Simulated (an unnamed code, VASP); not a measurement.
# Ti2CO2: VASP beside the unnamed code, part 2 of 2

Wanted: the spread between two codes on one cell, functional and k mesh. The cell is taken from a series of runs on this material, whose earlier steps may have relaxed, scaled, displaced or heated it; both programs get it as it stands.

VASP 6.6.1 and the unnamed code.

So far: Starting point; the unnamed code: single point, PBEsol, spin-orbit coupling.

## Step 3: VASP: single point, PBEsol, spin-orbit coupling

Level of this step: PBEsol, spin-orbit coupling, no spin polarisation; plane waves and PAW (C, Ti_sv, O) (VASP).

The same cell, functional, mesh and smearing now go to VASP, with its own data sets.

Lines of VASP's logs that name or quote its potential files are left out.

File INCAR:

```
SYSTEM = Ti2CO2
PREC = Accurate
ENCUT = 520
EDIFF = 1E-06
NELM = 200
ISMEAR = -1
SIGMA = 0.02
LREAL = .FALSE.
ALGO = Normal
GGA = PS
LNONCOLLINEAR = .TRUE.
MAGMOM = 0 0 0 0 0 0 0 0 0 0 0 0 0 0 0 0 0 0 0 0 0 0 0 0 0 0 0 0 0 0
NBANDS = 100
GGA_COMPAT = .FALSE.
LASPH = .TRUE.
LSORBIT = .TRUE.
LMAXMIX = 4
LORBIT = 11
LWAVE = .FALSE.
LCHARG = .FALSE.
ISIF = 2
LDIPOL = .TRUE.
IDIPOL = 3
DIPOL = 0.5 0.5 0.5
LVHAR = .TRUE.
EFERMI = MIDGAP
NELMDL = -8
KPAR = 2
```

File POSCAR:

```
Ti2CO2
1.0
    2.9826688811      0.0000000000      0.0000000000
   -1.4913344405      2.5830670221      0.0000000000
    0.0000000000      0.0000000000     46.4000000000
C Ti O
2 4 4
Direct
    0.9999999999      1.0000000000      0.4225925787
    0.3333333333      0.6666666666      0.5774074213
    0.3333333333      0.6666666666      0.4504337059
    0.6666666666      0.3333333333      0.3947457210
    0.6666666666      0.3333333333      0.6052542790
    0.9999999999      1.0000000000      0.5495662941
    0.6666666666      0.3333333333      0.4699269860
    0.3333333333      0.6666666666      0.3751406690
    0.9999999999      1.0000000000      0.6248593310
    0.6666666666      0.3333333333      0.5300730140
```

File KPOINTS:

```
Automatic mesh
0
Gamma
9 9 1
0 0 0
```

PAW data sets: C, Ti_sv and O (PBE family, release 64).

On the command line:

```bash
$ mpirun -np 2 vasp_ncl
```

Numbers of over 12 decimals in the logs are rounded to 6 here.

Log:

```text
[banner, memory and clock lines left out]
running    2 mpi-ranks, on    1 nodes
 distrk:  each k-point on    1 cores,    2 groups
 distr:  one band on    1 cores,    1 groups

 POSCAR found type information on POSCAR C TiO
 POSCAR found :  3 types and      10 ions
|                                                                             |
|               ----> ADVICE to this user running VASP <----                  |
|                                                                             |
|     You enforced a specific xc type in the INCAR file but a different       |
|     [... a line on the potential file left out ...]
|     I HOPE YOU KNOW WHAT YOU ARE DOING!                                     |
|                                                                             |

 LDA part: xc-table for (Slater+PW92), standard interpolation
 POSCAR, INCAR and KPOINTS ok, starting setup
 FFT: planning ... GRIDC
 FFT: planning ... GRID_SOFT
 FFT: planning ... GRID
 WAVECAR not read
 entering main loop
       N       E                     dE             d eps       ncg     rms          rms(c)
DAV:   1     0.108247285856E+04    0.10825E+04   -0.40441E+04  2832   0.150E+03
DAV:   2     0.742704471653E+02   -0.10082E+04   -0.97564E+03  2768   0.469E+02
DAV:   3    -0.102301167638E+03   -0.17657E+03   -0.17303E+03  3328   0.191E+02
DAV:   4    -0.119933856594E+03   -0.17633E+02   -0.17603E+02  3552   0.563E+01
DAV:   5    -0.121488111416E+03   -0.15543E+01   -0.15540E+01  3884   0.160E+01
DAV:   6    -0.121541429405E+03   -0.53318E-01   -0.53317E-01  3696   0.305E+00
DAV:   7    -0.121543983533E+03   -0.25541E-02   -0.25541E-02  3752   0.575E-01
DAV:   8    -0.121544039552E+03   -0.56019E-04   -0.56019E-04  3752   0.983E-02    0.432E+01
DAV:   9    -0.965820094302E+02    0.24962E+02   -0.18833E+02  3276   0.929E+01    0.172E+01
DAV:  10    -0.953263447104E+02    0.12557E+01   -0.41926E+01  3172   0.402E+01    0.116E+01
DAV:  11    -0.946084119060E+02    0.71793E+00   -0.78507E+00  3388   0.210E+01    0.364E+00
DAV:  12    -0.944815518503E+02    0.12686E+00   -0.13845E+00  3432   0.857E+00    0.145E+00
DAV:  13    -0.944848143142E+02   -0.32625E-02   -0.18825E-01  3720   0.391E+00    0.880E-01
DAV:  14    -0.944844148728E+02    0.39944E-03   -0.66859E-02  3276   0.196E+00    0.543E-01
[...]
DAV:  25    -0.944829712632E+02   -0.64138E-04   -0.22478E-06  2096   0.789E-03    0.298E-03
DAV:  26    -0.944830226451E+02   -0.51382E-04   -0.20469E-06  2088   0.512E-03    0.133E-03
DAV:  27    -0.944830546603E+02   -0.32015E-04   -0.94775E-07  1888   0.461E-03    0.715E-04
DAV:  28    -0.944830689608E+02   -0.14301E-04   -0.36816E-07  1676   0.259E-03    0.802E-04
DAV:  29    -0.944830772274E+02   -0.82666E-05   -0.19088E-07  1488   0.193E-03    0.413E-04
DAV:  30    -0.944830821773E+02   -0.49499E-05   -0.10194E-07  1488   0.139E-03    0.275E-04
DAV:  31    -0.944830841202E+02   -0.19429E-05   -0.43350E-08  1424   0.980E-04    0.121E-04
DAV:  32    -0.944830850516E+02   -0.93144E-06   -0.16344E-08  1392   0.541E-04
   1 F= -.94483085E+02 E0= -.94483032E+02  d E =-.105737E-03  mag=    -0.0000     0.0000     0.0000
```

From OUTCAR (step 3):

```text
ion  position               nearest neighbor table
   1  1.000  0.000  0.423-   3 2.15   3 2.15   3 2.15   4 2.15   4 2.15   4 2.15
   2  0.333  0.667  0.577-   6 2.15   6 2.15   6 2.15   5 2.15   5 2.15   5 2.15
   3  0.333  0.667  0.450-   7 1.95   7 1.95   7 1.95   1 2.15   1 2.15   1 2.15
   4  0.667  0.333  0.395-   8 1.95   8 1.95   8 1.95   1 2.15   1 2.15   1 2.15
   5  0.667  0.333  0.605-   9 1.95   9 1.95   9 1.95   2 2.15   2 2.15   2 2.15
   6  1.000  0.000  0.550-  10 1.95  10 1.95  10 1.95   2 2.15   2 2.15   2 2.15
   7  0.667  0.333  0.470-   3 1.95   3 1.95   3 1.95
   8  0.333  0.667  0.375-   4 1.95   4 1.95   4 1.95
   9  1.000  0.000  0.625-   5 1.95   5 1.95   5 1.95
  10  0.667  0.333  0.530-   6 1.95   6 1.95   6 1.95

  LATTYP: Found a hexagonal cell.
 ALAT       =     2.9826688811
 C/A-ratio  =    15.5565373998

 Subroutine GETGRP returns: Found 12 space group operations
 (whereof  6 operations were pure point group operations)

The static configuration has the point symmetry C_3v.
 The point group associated with its full space group is D_3d.

 Found     12 irreducible k-points:

   k-points           NKPTS =     12   k-points in BZ     NKDIM =     12   number of bands    NBANDS=    100

   dimension x,y,z NGX =    24 NGY =   24 NGZ =  350
   dimension x,y,z NGXF=    48 NGYF=   48 NGZF=  700

   ENCUT  =  520.0 eV  38.22 Ry    6.18 a.u.   5.55  5.55 86.27*2*pi/ulx,y,z

   NELECT =      80.0000    total number of electrons

 k-points in reciprocal lattice and weights: Automatic mesh
   0.00000000  0.00000000  0.00000000       0.012
   0.11111111 -0.00000000  0.00000000       0.074
   0.22222222  0.00000000  0.00000000       0.074
   0.33333333  0.00000000  0.00000000       0.074
   0.44444444  0.00000000  0.00000000       0.074
   0.11111111  0.11111111  0.00000000       0.074
   0.22222222  0.11111111  0.00000000       0.148
   0.33333333  0.11111111  0.00000000       0.148
   0.44444444  0.11111111  0.00000000       0.074
   0.22222222  0.22222222  0.00000000       0.074
   0.33333333  0.22222222  0.00000000       0.148
   0.33333333  0.33333333  0.00000000       0.025

 dipolmoment           0.000000      0.000000     -0.000000 electrons x Angstroem

 average (electrostatic) potential at core
       1 -55.8389       2 -55.8389       3 -83.3422       4 -83.3417       5 -83.3417
       6 -83.3422       7 -77.8162       8 -77.7735       9 -77.7735      10 -77.8162

 E-fermi :  -1.8547

 k-point     1 :       0.0000    0.0000    0.0000
  band No.  band energies     occupation
    ...
     76      -1.9701      0.99689
     77      -1.9684      0.99662
     78      -1.9684      0.99662
     79      -1.9506      0.99181
     80      -1.9506      0.99181
     81      -1.3402      0.00000
     82      -1.3402      0.00000
     83      -1.3391      0.00000
     84      -1.3391      0.00000
     85      -1.3381      0.00000
    ...

 k-point     2 :       0.1111   -0.0000    0.0000
  band No.  band energies     occupation
    ...
     76      -2.8411      1.00000
     77      -2.6893      1.00000
     78      -2.6893      1.00000
     79      -2.6767      1.00000
     80      -2.6767      1.00000
     81      -1.1985      0.00000
     82      -1.1985      0.00000
     83      -1.1754      0.00000
     84      -1.1754      0.00000
     85      -0.7191      0.00000
    ...

 k-point     3 :       0.2222    0.0000    0.0000
  band No.  band energies     occupation
    ...
     76      -3.3424      1.00000
     77      -3.3098      1.00000
     78      -3.3098      1.00000
     79      -3.2061      1.00000
     80      -3.2061      1.00000
     81      -1.4107      0.00000
     82      -1.4107      0.00000
     83      -1.3522      0.00000
     84      -1.3522      0.00000
     85      -0.5352      0.00000
    ...

  Total        2.7537690      2.7537690      1.6621723      0.0000000      0.0000000      0.0000000
  in kB       12.3418251     12.3418251      7.4495136      0.0000000      0.0000000      0.0000000
  external PRESSURE =      10.7110546 kB  Pullay stress =       0.0000000 kB

  energy-cutoff  :      520.00
  volume of cell :      357.49
      direct lattice vectors                 reciprocal lattice vectors
     2.982668881  0.000000000  0.000000000     0.335270203  0.193568342  0.000000000
    -1.491334440  2.583067022  0.000000000     0.000000000  0.387136683  0.000000000
     0.000000000  0.000000000 46.400000000     0.000000000  0.000000000  0.021551724

 POSITION                                       TOTAL-FORCE (eV/Angst)
 -----------------------------------------------------------------------------------
      2.98267      0.00000     19.60830        -0.000000      0.000000     -0.013314
      0.00000      1.72204     26.79170         0.000000      0.000000      0.013314
      0.00000      1.72204     20.90012         0.000000     -0.000000     -0.076860
      1.49133      0.86102     18.31620         0.000000      0.000000     -0.056342
      1.49133      0.86102     28.08380        -0.000000     -0.000000      0.056342
      2.98267      0.00000     25.49988        -0.000000      0.000000      0.076860
      1.49133      0.86102     21.80461         0.000000     -0.000000      0.051684
      0.00000      1.72204     17.40653        -0.000000      0.000000     -0.079527
      2.98267      0.00000     28.99347         0.000000     -0.000000      0.079527
      1.49133      0.86102     24.59539        -0.000000      0.000000     -0.051684
 -----------------------------------------------------------------------------------
    total drift:                               -0.000000      0.000001      0.000000

  FREE ENERGIE OF THE ION-ELECTRON SYSTEM (eV)
  ---------------------------------------------------
  free  energy   TOTEN  =       -94.4830850516 eV

  energy  without entropy=      -94.4829793143  energy(sigma->0) =      -94.48303218

 vacuum level on the upper side and lower side of the slab         3.883         3.883

 Spin-Orbit-Coupling matrix elements
 Ion:    1  E_soc:     -0.0000335
 Ion:    2  E_soc:     -0.0000335
 Ion:    3  E_soc:     -0.0102211
 Ion:    4  E_soc:     -0.0102201
 Ion:    5  E_soc:     -0.0102201
 Ion:    6  E_soc:     -0.0102211
 Ion:    7  E_soc:     -0.0002293
 Ion:    8  E_soc:     -0.0002296
 Ion:    9  E_soc:     -0.0002296
 Ion:   10  E_soc:     -0.0002293

 total charge
# of ion       s       p       d       tot
------------------------------------------
    1        0.885   1.546   0.000   2.432
    2        0.885   1.546   0.000   2.432
    3        2.216   6.295   1.903  10.414
    4        2.216   6.294   1.898  10.408
    5        2.216   6.294   1.898  10.408
    6        2.216   6.295   1.903  10.414
    7        1.576   3.451   0.000   5.027
    8        1.575   3.450   0.000   5.025
    9        1.575   3.450   0.000   5.025
   10        1.576   3.451   0.000   5.027
--------------------------------------------------
tot         16.938  42.070   7.603  66.611

 magnetization (x)
# of ion       s       p       d       tot
------------------------------------------
    1        0.000   0.000   0.000   0.000
    2        0.000   0.000   0.000   0.000
    3       -0.000   0.000   0.000   0.000
    4        0.000   0.000  -0.000  -0.000
    5        0.000   0.000  -0.000  -0.000
    6       -0.000   0.000  -0.000  -0.000
    7        0.000   0.000   0.000   0.000
    8        0.000  -0.000   0.000  -0.000
    9        0.000   0.000   0.000   0.000
   10        0.000   0.000   0.000   0.000
--------------------------------------------------
tot         -0.000   0.000  -0.000  -0.000

 magnetization (y)
# of ion       s       p       d       tot
------------------------------------------
    1        0.000   0.000   0.000   0.000
    2        0.000   0.000   0.000   0.000
    3       -0.000  -0.000   0.000   0.000
    4        0.000   0.000  -0.000  -0.000
    5       -0.000  -0.000  -0.000  -0.000
    6        0.000  -0.000   0.000   0.000
    7       -0.000   0.000   0.000  -0.000
    8        0.000   0.000   0.000   0.000
    9        0.000   0.000   0.000   0.000
   10       -0.000   0.000   0.000  -0.000
--------------------------------------------------
tot         -0.000  -0.000   0.000  -0.000

 magnetization (z)
# of ion       s       p       d       tot
------------------------------------------
    1       -0.000  -0.000   0.000  -0.000
    2        0.000   0.000   0.000   0.000
    3        0.000   0.000   0.000   0.000
    4       -0.000   0.000   0.000   0.000
    5        0.000   0.000   0.000   0.000
    6        0.000   0.000  -0.000  -0.000
    7       -0.000  -0.000   0.000  -0.000
    8       -0.000  -0.000   0.000  -0.000
    9       -0.000   0.000   0.000  -0.000
   10       -0.000  -0.000   0.000  -0.000
--------------------------------------------------
tot         -0.000  -0.000   0.000  -0.000

[... 3 further parts left out ...]
```

This run has no spin polarisation, so a moment on Ti, if there is one, isn't seen.

## Step 4: Side by side

Known differences besides the potentials themselves: spin-orbit coupling enters by fully relativistic files in the unnamed code and inside the spheres in VASP; the unnamed code cuts the interaction across the vacuum, VASP repeats the sheet with a dipole correction (LDIPOL); the cutoff is 420 eV in the unnamed code and 520 eV in VASP; the unnamed code makes its cores anew for this functional, VASP keeps those of its PBE data sets. Total energies have different zeros and are not compared.

The two programs side by side:

| quantity | unnamed code | VASP | difference |
| --- | --- | --- | --- |
| gap on the k mesh (eV) | 0.219 | 0.215 | +0.004 |

Forces (eV/Å; atoms numbered as in POSCAR):

| atom | unnamed code x, y, z | VASP x, y, z |
| --- | --- | --- |
| C1 | 0.000, 0.000, -0.013 | 0.000, 0.000, -0.013 |
| C2 | 0.000, 0.000, 0.013 | 0.000, 0.000, 0.013 |
| Ti3 | 0.000, 0.000, -0.047 | 0.000, 0.000, -0.077 |
| Ti4 | 0.000, 0.000, -0.086 | 0.000, 0.000, -0.056 |
| Ti5 | 0.000, 0.000, 0.086 | 0.000, 0.000, 0.056 |
| Ti6 | 0.000, 0.000, 0.047 | 0.000, 0.000, 0.077 |
| O7 | 0.000, 0.000, 0.001 | 0.000, 0.000, 0.052 |
| O8 | 0.000, 0.000, -0.029 | 0.000, 0.000, -0.080 |
| O9 | 0.000, 0.000, 0.029 | 0.000, 0.000, 0.080 |
| O10 | 0.000, 0.000, -0.001 | 0.000, 0.000, -0.052 |

The forces differ by 22 meV/Å r.m.s., which is 61.7 % of the r.m.s. force of 0.035 eV/Å (both taken over all components). A gap on the mesh is an upper bound, since the band edges may lie between its points. Where the cell holds vacuum, a pressure given here is an average over it and none of the material.

## Step 5: Outcome

* r.m.s. force difference (single point, PBEsol, spin-orbit coupling): 22 meV/Å

The r.m.s. force difference is 22 meV/Å (single point, PBEsol, spin-orbit coupling), beyond the 12 meV/Å picked in this series as the mark of a large difference. What causes the difference of the single point, PBEsol, spin-orbit coupling pair stays open here. How closely two codes agree says nothing of how well the functional describes the real material.

[Lines on the potential files, build, host, timing and source positions are cut from VASP's logs without a mark.]

[Logs are printed without paths, hosts, clocks, repeated set-up lines and the standing remarks that a program may print on its own settings, such as how far it seeks lower states.]

[Hosts, paths, dates, database ids (printed as entryN), source tags and the programs' standing remarks are cut or masked in the printed files.]

[VASP runs that did not converge can be left out without a line of their own.]
